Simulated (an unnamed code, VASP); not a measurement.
# Cross-check of GaN between VASP and the unnamed code

Aim: how closely do two programs agree when they are given the same cell, functional and k mesh? The cell is generated by rule, not measured, and may not be a known phase. The structure shown is the end of the unnamed-code relaxation below.

Program: the unnamed code. Level of theory: plane waves, with VASP 6.6.1 beside it; LDA. Results are calculated unless marked as measured.

## Step 1: Set-up

Symmetry: R3m, No. 160, trigonal system. The conventional cell has a = 3.217 Å, b = 3.217 Å, c = 7.645 Å, α = 90.00°, β = 90.00°, γ = 120.00°. Nearest to Ga lie 4 N at 1.93 to 1.96 Å. Nearest to N lie 4 Ga at 1.93 to 1.96 Å. Farther neighbours and most contacts between anions are not listed.

## Step 2: unnamed code: relaxation, LDA

The unnamed code runs on its default PAW (the set named soft_2) files.

This run makes the geometry at which the two programs are then compared.

File input.yaml:

```yaml
crystal:
  lattice:
    - [3.217, 0.0, 0.0]
    - [-1.6085, 2.786003724, 0.0]
    - [0.0, 0.0, 7.8814070448]
  atoms:
    - { symbol: Ga, position: [0.0, 0.0, 0.0] }
    - { symbol: "N", position: [0.0, 0.0, 0.25] }
    - { symbol: Ga, position: [0.3333333333, 0.6666666667, 0.3333333333] }
    - { symbol: "N", position: [0.3333333333, 0.6666666667, 0.5833333333] }
    - { symbol: Ga, position: [0.6666666667, 0.3333333333, 0.6666666667] }
    - { symbol: "N", position: [0.6666666667, 0.3333333333, 0.9166666667] }
kpoints:
  mp_grid: { grid: [8, 8, 4] }
scf:
  occupations: { method: fixed }
  max_iter: 120
hamiltonian:
  xc: lda
output: {}
relax:
  f_tol: 0.01
  max_steps: 40
  cell: { fix: [a, b, angles] }
```

On the command line:

```
$ dft run input.yaml --threads 4 --pin off --max-ram 16384MiB --backend cpu --events-out ev --progress --plain --runs-dir out
```

Numbers of over 12 decimals in the logs are rounded to 6 here.

What it wrote:

```text
Engine: dft, aarch64-unknown-linux-gnu
Pseudopotentials: kind: paw
Pseudopotential: Ga, paw, valence charge 13, recommended cutoff 420 eV (normal), Ga.paw
Pseudopotential: N, paw, valence charge 5, recommended cutoff 420 eV (normal), N.paw
Functional definition: SPW92
  exchange = slater_x
  correlation = pw_c
Crystal: 6 atoms, lattice volume = 70.638 Å³
Basis set: ecut = 420 eV, 1395 PW (Γ)
Bands: 33, of which v1, the nominal top of the filled ones, is band 27 counted from 1 (26 counted from 0)
Symmetry: 18 space group operations
Space group: R3m (ITA 160), of the structure as read, at distance tolerance 4.1e-5 Å
k-points: 35 of 256 (time reversal used)
Non-local potential: Ga, projectors of the file, l = 0: 2, l = 1: 2, l = 2: 3, l = 3: 1
Non-local potential: N, projectors of the file, l = 0: 2, l = 1: 2, l = 2: 1
PAW form: soft (Blöchl's): semilocal exchange-correlation on the pseudo side does not see the compensation charge
PAW frozen core: Ga, regenerated for the run's functional, and the local potential with it (the file was generated under x = pbe(κ = 0.804, μ = 0.219515), c = pbe(β = 0.066725))
PAW frozen core: N, regenerated for the run's functional, and the local potential with it (the file was generated under x = pbe(κ = 0.804, μ = 0.219515), c = pbe(β = 0.066725))
PAW one-centre angular grid: Ga, 590 points (default); XC on 64 Gauss nodes
PAW one-centre angular grid: N, 110 points (default); XC on 64 Gauss nodes
Initial density: superposition of atomic densities (neutral atoms: chi_scale 0, normalization atom), corrected by the library's trained network
Initial wavefunctions: pseudopotential atomic-orbital guess
Functional: x = slater, c = lda
SCF iter   1: F=—  HF=-12246.128276 eV  |F-HF|=—  |Δ(HF+E_count)|=         —  Δρ=1.35e-2  dr2=1.26e-1  ethr=1.77e-3  ⟨swp⟩=4.9  Hψ=3734  notcnv=0  defer=117
preconditioner: auto → Resta (q_TF=auto, 2.609 Å⁻¹)  ε∞=5.0  [insulator: Δε(μ)=1.436 eV  Ē_g=16.226 eV  n_scr=24 (ndim 8)  ℏωp=32.5 eV  f_vac=0.001  ε∞_Penn≈5.0]
SCF iter   2: F=—  HF=-12246.093339 eV  |F-HF|=—  |Δ(HF+E_count)|=   3.49e-2  Δρ=3.56e-3  dr2=4.79e-3  ethr=2.33e-4  ⟨swp⟩=2.2  Hψ=1795  notcnv=0  defer=131
SCF iter   3: F=—  HF=-12246.091982 eV  |F-HF|=—  |Δ(HF+E_count)|=   1.36e-3  Δρ=1.64e-3  dr2=9.66e-4  ethr=8.86e-6  ⟨swp⟩=2.0  Hψ=1265  notcnv=0  defer=100
automatic band count: iteration 3 solves 32 bands in place of 33: the levels show a gap, and the empty bands left out lie too high to hold charge; the band table lists the bands solved (type scf.n_extra_bands for more)
SCF iter   4: F=—  HF=-12246.091646 eV  |F-HF|=—  |Δ(HF+E_count)|=   3.36e-4  Δρ=1.32e-4  dr2=8.80e-6  ethr=1.79e-6  ⟨swp⟩=2.2  Hψ=1555  notcnv=0  defer=99
SCF iter   5: F=—  HF=-12246.091649 eV  |F-HF|=—  |Δ(HF+E_count)|=   2.54e-6  Δρ=7.96e-5  dr2=2.74e-6  ethr=1.63e-8  ⟨swp⟩=2.0  Hψ=2049  notcnv=0  defer=12
SCF iter   6: F=—  HF=-12246.091647 eV  |F-HF|=—  |Δ(HF+E_count)|=   2.04e-6  Δρ=1.71e-5  dr2=1.58e-7  ethr=5.08e-9  ⟨swp⟩=2.0  Hψ=2046  notcnv=0  defer=12
SCF iter   7: F=-12246.091647 eV  HF=-12246.091647 eV  |F-HF|=5.40e-10  |Δ(HF+E_count)|=   1.32e-8  Δρ=3.77e-6  dr2=9.30e-9  ethr=1.85e-10  ⟨swp⟩=4.0  Hψ=4049  notcnv=0
SCF 1 converged in 7 iterations: F = -12246.091647 eV  dr2 = 9.30e-9
  greatest PAW one-centre occupation: 0.995 electrons in one spin orbital (limit 2), on the Ga atom at site 4 (counted from 0), in its partial waves of l = 2
relax step   1: F+E_penalty+E_count = -12246.09164662 eV  Δ(F+E_penalty+E_count) = +0.000e0 eV  max|allowed force component| = 9.300e-4 eV/Å  Δτ_max = 0.0000 Å  P = -11.087 GPa  Ω = 70.638 Å³  fix = [a, b, alpha, beta, gamma]  reactions: a -11.065, b -11.065 GPa  (7 SCF iters, dr2 threshold 1.00e-7 eV, accepted)
[...]
relax step   5: F+E_penalty+E_count = -12246.17308991 eV  Δ(F+E_penalty+E_count) = -3.771e-6 eV  max|allowed force component| = 1.120e-4 eV/Å  Δτ_max = 0.0010 Å  P = -6.078 GPa  Ω = 68.565 Å³  energy of the carried Pulay correction = +8.240e-3 eV  fix = [a, b, alpha, beta, gamma]  reactions: a -9.118, b -9.118 GPa  (4 SCF iters, dr2 threshold 2.85e-8 eV, accepted)
[...]
relax step   6: F+E_penalty+E_count = -12246.16662763 eV  Δ(F+E_penalty+E_count) = +6.462e-3 eV  max|allowed force component| = 1.115e-3 eV/Å  Δτ_max = 0.0000 Å  P = -6.212 GPa  Ω = 68.565 Å³  fix = [a, b, alpha, beta, gamma]  reactions: a -9.199, b -9.199 GPa  stress off target by 2.39e-1 GPa on what of the cell is left free  SCF on the basis re-selected at this cell (its energy is not comparable with the rows above)  (6 SCF iters)
[...]
relax step   7: F+E_penalty+E_count = -12246.16682652 eV  Δ(F+E_penalty+E_count) = -1.989e-4 eV  max|allowed force component| = 5.519e-5 eV/Å  Δτ_max = 0.0002 Å  P = -6.103 GPa  Ω = 68.523 Å³  energy of the carried Pulay correction = +1.689e-4 eV  fix = [a, b, alpha, beta, gamma]  reactions: a -9.156, b -9.156 GPa  (4 SCF iters, dr2 threshold 1.43e-7 eV, accepted)
[...]
relax step   8: F+E_penalty+E_count = -12246.16672587 eV  Δ(F+E_penalty+E_count) = +1.007e-4 eV  max|allowed force component| = 3.760e-5 eV/Å  Δτ_max = 0.0000 Å  P = -6.105 GPa  Ω = 68.523 Å³  fix = [a, b, alpha, beta, gamma]  reactions: a -9.157, b -9.157 GPa  stress off target by 2.39e-3 GPa on what of the cell is left free  SCF on the basis re-selected at this cell (its energy is not comparable with the rows above)  (5 SCF iters)
basis re-selected at this cell: Δ(F+E_penalty+E_count) = +1.007e-4 eV, ΔP = -0.003 GPa vs the last step (what re-selecting the basis moved, of the pressure what is left beyond the Pulay correction that the steps carried, after the strain that the cell walked since its last selection, with what the two solves' SCF thresholds leave and, on support functions, any second-order correction that the steps lacked; it is no m [...]
SCF converged after 5 iterations
Free energy (F): -12246.166726 eV
Harris-Foulkes:  -12246.166726 eV  (|F-HF|=3.64e-12)
Internal energy: -12246.166726 eV  (E = F + TS)
E sigma→0 (E₀):  -12246.166726 eV
Fermi energy:    9.434051 eV
--- Per-component energies (eV) ---
  E_band       = -37.894535
  E_kinetic    = 739.713951
  E_local      = -5854.907154  (includes V_loc(G=0)·N_el)
  E_nonlocal   = 1432.472500
  E_hartree    = 2684.814735
  E_xc         = -383.108225
  E_vxc        = -402.090609  (∫ρ·V_xc dr)
  E_paw        = -6105.015601  (= ΣΔE_a)
  E_vpaw       = -1322.712648  (= ΣTr[D̂ρ^β])
  E_aug_tail   = 0.000110  (compensation charges beyond the density's cutoff)
  E_ewald      = -4765.562614
  E_core_change = 5.425572  (= ΣΔE_core)
  E_smearing   = -0.000000  (= −TS)
  E_closure    = 0.000000  (closes the sum)
  Σ components = -12246.166726   (vs F -12246.166726, Δ=0.00e0)
--- Forces (eV/Å), atoms counted from 1 ---
  atom   1  Ga    -0.00000000     0.00000000    -0.00003732
  atom   2  N      0.00000000    -0.00000000     0.00003789
  atom   3  Ga    -0.00000000     0.00000000    -0.00003732
  atom   4  N     -0.00000000    -0.00000000     0.00003789
  atom   5  Ga    -0.00000000     0.00000000    -0.00003732
  atom   6  N     -0.00000000    -0.00000000     0.00003789
  max |Σ_I F_I| component: 1.69e-6 eV/Å
--- Stress (GPa, compression-positive) ---
       -9.156931       0.000000       0.000000
        0.000000      -9.156931      -0.000000
        0.000000      -0.000000      -0.002394
  P = ⅓ Tr σ = -6.1054 GPa (-61.054 kbar)
--- Relaxed structure (6 steps of the walk, 6 accepted, 2 SCFs on fresh bases) ---
  F+E_penalty+E_count = -12246.16672587 eV   max|allowed force component| = 3.760e-5 eV/Å   (the final SCF, on the basis selected at the relaxed cell)
  cell:  # Å, volume = 68.5230 Å³
    - [3.217000, 0, 0]
    - [-1.608500, 2.786004, 0]
    - [0, 0, 7.645456]
  atoms:
    - { symbol: Ga, position: [-4.542097797895673e-19, 0, -0.00144619] }
    - { symbol: N, position: [4.542097797895673e-19, 0, 0.251446] }
    - { symbol: Ga, position: [0.333333, 0.666667, 0.331887] }
    - { symbol: N, position: [0.333333, 0.666667, 0.584780] }
    - { symbol: Ga, position: [0.666667, 0.333333, 0.665220] }
    - { symbol: N, position: [0.666667, 0.333333, 0.918113] }
```

Wall time 13 s (4 threads of Arm Neoverse V1, shared host); peak memory 0.37 GiB.

Reading the cycles: dr2 is the Hartree energy of the density residual (eV), the measure of convergence; HF is the Harris–Foulkes estimate of the energy, which meets the free energy F at convergence.

## Step 3: VASP: single point, LDA

The same cell, functional (in two slightly different forms) and mesh now go to VASP, with its own data sets.

Lines of VASP's logs that name or quote its potential files are left out.

File INCAR:

```
SYSTEM = GaN
PREC = Accurate
ENCUT = 600
EDIFF = 1E-06
NELM = 120
ISMEAR = 0
SIGMA = 0.01
LREAL = .FALSE.
ALGO = Normal
GGA = PW92
NBANDS = 33
LORBIT = 11
LWAVE = .FALSE.
LCHARG = .FALSE.
ISIF = 2
LASPH = .TRUE.
GGA_COMPAT = .FALSE.
EFERMI = MIDGAP
KPAR = 2
```

File POSCAR:

```
GaN
1.0
    3.2170000000      0.0000000000      0.0000000000
   -1.6085000000      2.7860037240      0.0000000000
    0.0000000000      0.0000000000      7.6454562093
Ga N
3 3
Direct
    0.0000000000      0.0000000000      0.9985538139
    0.3333333333      0.6666666667      0.3318871472
    0.6666666667      0.3333333333      0.6652204806
    0.0000000000      0.0000000000      0.2514461861
    0.3333333333      0.6666666667      0.5847795194
    0.6666666667      0.3333333333      0.9181128528
```

File KPOINTS:

```
Automatic mesh
0
Gamma
8 8 4
0 0 0
```

PAW data sets: Ga_d and N (LDA family, release 64).

On the command line:

```
$ mpirun -np 2 vasp_std
```

What it wrote:

```text
[banner, memory and clock lines left out]
running    2 mpi-ranks, on    1 nodes
 distrk:  each k-point on    1 cores,    2 groups
 distr:  one band on    1 cores,    1 groups

 POSCAR found type information on POSCAR GaN
 POSCAR found :  2 types and       6 ions
|                                                                             |
|               ----> ADVICE to this user running VASP <----                  |
|                                                                             |
|     You enforced a specific xc type in the INCAR file but a different       |
|     [... a line on the potential file left out ...]
|     I HOPE YOU KNOW WHAT YOU ARE DOING!                                     |
|                                                                             |

 LDA part: xc-table for (Slater(with rela. corr.)+PW92), standard interpolation
 POSCAR, INCAR and KPOINTS ok, starting setup
 FFT: planning ... GRIDC
 FFT: planning ... GRID_SOFT
 FFT: planning ... GRID
 WAVECAR not read
 entering main loop
       N       E                     dE             d eps       ncg     rms          rms(c)
DAV:   1     0.492473528902E+03    0.49247E+03   -0.29090E+04  2622   0.328E+03
DAV:   2     0.329900831265E+02   -0.45948E+03   -0.44364E+03  2470   0.636E+02
DAV:   3    -0.432047878173E+02   -0.76195E+02   -0.75234E+02  2614   0.193E+02
DAV:   4    -0.477847694564E+02   -0.45800E+01   -0.45559E+01  3093   0.479E+01
DAV:   5    -0.478640325679E+02   -0.79263E-01   -0.79135E-01  2758   0.648E+00    0.130E+01
DAV:   6    -0.417728269097E+02    0.60912E+01   -0.22868E+01  4356   0.586E+01    0.374E+00
DAV:   7    -0.418764767307E+02   -0.10365E+00   -0.25397E+00  2602   0.102E+01    0.315E+00
DAV:   8    -0.418070955028E+02    0.69381E-01   -0.38825E-01  3843   0.617E+00    0.811E-01
DAV:   9    -0.417845691234E+02    0.22526E-01   -0.10988E-01  3747   0.444E+00    0.341E-01
DAV:  10    -0.417857708835E+02   -0.12018E-02   -0.65675E-03  2729   0.951E-01    0.122E-01
DAV:  11    -0.417852653431E+02    0.50554E-03   -0.31378E-03  3337   0.910E-01    0.530E-02
DAV:  12    -0.417853086988E+02   -0.43356E-04   -0.45279E-04  2576   0.136E-01    0.352E-02
DAV:  13    -0.417853047359E+02    0.39629E-05   -0.30206E-05  3482   0.376E-02    0.172E-02
DAV:  14    -0.417853054758E+02   -0.73992E-06   -0.92083E-06  3033   0.187E-02
   1 F= -.41785305E+02 E0= -.41785305E+02  d E =0.000000E+00
```

From OUTCAR (step 3):

```text
ion  position               nearest neighbor table
   1  0.000  0.000  0.999-   4 1.93   6 1.96   6 1.96   6 1.96
   2  0.333  0.667  0.332-   5 1.93   4 1.96   4 1.96   4 1.96
   3  0.667  0.333  0.665-   6 1.93   5 1.96   5 1.96   5 1.96
   4  0.000  0.000  0.251-   1 1.93   2 1.96   2 1.96   2 1.96
   5  0.333  0.667  0.585-   2 1.93   3 1.96   3 1.96   3 1.96
   6  0.667  0.333  0.918-   3 1.93   1 1.96   1 1.96   1 1.96

  LATTYP: Found a hexagonal cell.
 ALAT       =     3.2170000000
 C/A-ratio  =     2.3765794869

 Subroutine GETGRP returns: Found  6 space group operations
 (whereof  6 operations were pure point group operations)

The static configuration has the point symmetry C_3v.

 Found     35 irreducible k-points:

   k-points           NKPTS =     35   k-points in BZ     NKDIM =     35   number of bands    NBANDS=     33

   dimension x,y,z NGX =    28 NGY =   28 NGZ =   64
   dimension x,y,z NGXF=    56 NGYF=   56 NGZF=  128

   ENCUT  =  600.0 eV  44.10 Ry    6.64 a.u.   6.43  6.43 15.27*2*pi/ulx,y,z

   NELECT =      54.0000    total number of electrons

 k-points in reciprocal lattice and weights: Automatic mesh
   0.00000000  0.00000000  0.00000000       0.004
   0.12500000 -0.00000000  0.00000000       0.023
   0.25000000 -0.00000000  0.00000000       0.023
   0.37500000 -0.00000000  0.00000000       0.023
   0.50000000 -0.00000000  0.00000000       0.012
   0.12500000  0.12500000  0.00000000       0.023
   0.25000000  0.12500000  0.00000000       0.047
   0.37500000  0.12500000  0.00000000       0.047
   0.25000000  0.25000000  0.00000000       0.023
[...]
0.25000000  0.25000000  0.50000000       0.023
   0.37500000  0.25000000  0.50000000       0.023

 average (electrostatic) potential at core
       1 -64.7461       2 -64.7461       3 -64.7461       4 -61.9872       5 -61.9872
       6 -61.9872

 E-fermi :   5.9838

 k-point     1 :       0.0000    0.0000    0.0000
  band No.  band energies     occupation
    ...
     23       4.1696      2.00000
     24       4.1696      2.00000
     25       4.9915      2.00000
     26       4.9915      2.00000
     27       5.1749      2.00000
     28       6.7926      0.00000
     29       9.2485      0.00000
     30       9.2485      0.00000
     31      13.6981      0.00000
     32      13.6981      0.00000
    ...

 k-point     2 :       0.1250   -0.0000    0.0000
  band No.  band energies     occupation
    ...
     23       3.6602      2.00000
     24       3.6690      2.00000
     25       4.2271      2.00000
     26       4.7544      2.00000
     27       5.0055      2.00000
     28       7.8847      0.00000
     29       9.8984      0.00000
     30      10.0621      0.00000
     31      13.0610      0.00000
     32      13.2460      0.00000
    ...

 k-point     3 :       0.2500   -0.0000    0.0000
  band No.  band energies     occupation
    ...
     23       2.5687      2.00000
     24       2.9558      2.00000
     25       3.9330      2.00000
     26       4.2287      2.00000
     27       4.5095      2.00000
     28       9.2238      0.00000
     29       9.8243      0.00000
     30      11.3327      0.00000
     31      12.3752      0.00000
     32      12.4297      0.00000
    ...

  Total       -3.6066032     -3.6066032      0.3509471     -0.0000000     -0.0000000      0.0000000
  in kB      -84.3281922    -84.3281922      8.2057081     -0.0000000     -0.0000000      0.0000000
  external PRESSURE =     -53.4835588 kB  Pullay stress =       0.0000000 kB

  energy-cutoff  :      600.00
  volume of cell :       68.52
      direct lattice vectors                 reciprocal lattice vectors
     3.217000000  0.000000000  0.000000000     0.310848617  0.179468533  0.000000000
    -1.608500000  2.786003724  0.000000000     0.000000000  0.358937065  0.000000000
     0.000000000  0.000000000  7.645456209     0.000000000  0.000000000  0.130796642

 POSITION                                       TOTAL-FORCE (eV/Angst)
 -----------------------------------------------------------------------------------
      0.00000      0.00000      7.63440         0.000000      0.000000     -0.007223
     -0.00000      1.85734      2.53743         0.000000      0.000000     -0.007223
      1.60850      0.92867      5.08591        -0.000000      0.000000     -0.007223
      0.00000      0.00000      1.92242        -0.000000     -0.000000      0.007223
     -0.00000      1.85734      4.47091         0.000000     -0.000000      0.007223
      1.60850      0.92867      7.01939         0.000000     -0.000000      0.007223
 -----------------------------------------------------------------------------------
    total drift:                               -0.000000      0.000000     -0.000068

  FREE ENERGIE OF THE ION-ELECTRON SYSTEM (eV)
  ---------------------------------------------------
  free  energy   TOTEN  =       -41.7853054758 eV

  energy  without entropy=      -41.7853054758  energy(sigma->0) =      -41.78530548

 total charge
# of ion       s       p       d       tot
------------------------------------------
    1        0.799   0.911  10.177  11.887
    2        0.799   0.911  10.177  11.887
    3        0.799   0.911  10.177  11.887
    4        1.208   2.484   0.000   3.691
    5        1.208   2.484   0.000   3.691
    6        1.208   2.484   0.000   3.691
--------------------------------------------------
tot          6.021  10.185  30.530  46.736

[... 3 further parts left out ...]
```

The run ends at a pressure of -5.35 GPa, with forces up to 0.0072 eV/Å.

## Step 4: Differences

Known differences besides the potentials themselves: fixed occupations in the unnamed code, narrow Gaussian smearing in VASP; the cutoff is 420 eV in the unnamed code and 600 eV in VASP; VASP's log shows a relativistic correction to its local exchange, the unnamed code's none; the unnamed code's pressure holds a Pulay correction, VASP's none. Total energies have different zeros and are not compared.

The two programs side by side:

```
              quantity  unnamed  VASP  difference
        pressure (GPa)   -6.11  -5.35       -0.76
gap on the k mesh (eV)   1.600  1.618      -0.018
```

The largest component of a force difference here is 7 meV/Å. A gap on the mesh is an upper bound, since the band edges may lie between its points.

## Step 5: Results

| Property | Result |
| --- | --- |
| difference in gap on the k mesh (single point, LDA) | -0.018 eV |
| difference in pressure (single point, LDA) | -0.76 GPa |

**Reading.** The difference in pressure is -0.76 GPa (single point, LDA), within the 1 GPa picked in this series as the mark of a large difference. Such differences can come from data sets, numerical settings and the points named under the comparisons, not from the functional's error against experiment.

[Lines on the potential files, build, host, timing and source positions are cut from VASP's logs without a mark.]

[Logs are printed without paths, hosts, clocks, repeated set-up lines and the standing remarks that a program may print on its own settings, such as how far it seeks lower states.]

[Hosts, paths, dates, database ids (printed as entryN), source tags and the programs' standing remarks are cut or masked in the printed files.]

[VASP runs that did not converge can be left out without a line of their own.]
